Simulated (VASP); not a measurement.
Data:

```xyz
14
Lattice="2.6775 0.0000 0.0000 0.0000 4.8652 0.0000 0.0000 0.0000 31.3296" Properties=species:S:1:pos:R:3 pbc="T T T"
Zn     1.3387     2.4326     8.6468
Zn     0.0000     0.0000     8.4063
Zn     0.0000     2.4326    11.2251
Zn     1.3387     0.0000    10.8055
Zn     1.3387     2.4326    13.6563
Zn     0.0000     0.0000    13.1342
Zn     0.0000     2.4326    15.9344
Zn     1.3387     0.0000    15.3952
Zn     1.3387     2.4326    18.1954
Zn     0.0000     0.0000    17.6733
Zn     0.0000     2.4326    20.5241
Zn     1.3387     0.0000    20.1045
Zn     1.3387     2.4326    22.9233
Zn     0.0000     0.0000    22.6828
```

Calculation: PBE GGA, VASP's PBE PAW potentials (set 64) (plane waves; VASP). Settings: PREC = Normal, EDIFF = 1E-5, 400 eV cut-off, 10×6×1 Γ-centred mesh, first-order Methfessel-Paxton smearing of 0.10 eV, potentials Zn.

Task: The ions are relaxed. Which structure does the run end with?

Result: 
```xyz
14
Lattice="2.6775 0.0000 0.0000 0.0000 4.8652 0.0000 0.0000 0.0000 31.3296" Properties=species:S:1:pos:R:3 pbc="T T T"
Zn     1.3387     2.4326     8.4707
Zn     0.0000     0.0000     8.4367
Zn     0.0000     2.4326    10.9749
Zn     1.3387     0.0000    10.8895
Zn     1.3387     2.4326    13.3710
Zn     0.0000     0.0000    13.2645
Zn     0.0000     2.4326    15.7184
Zn     1.3387     0.0000    15.6112
Zn     1.3387     2.4326    18.0651
Zn     0.0000     0.0000    17.9586
Zn     0.0000     2.4326    20.4401
Zn     1.3387     0.0000    20.3547
Zn     1.3387     2.4326    22.8930
Zn     0.0000     0.0000    22.8589
```

Task: How much energy does the relaxation gain?

Result: The energy (σ→0) changes by -4.8 meV/atom, in 30 ionic steps.

The cell is a thin slab with vacuum, built from Zn (hcp): (100) face.
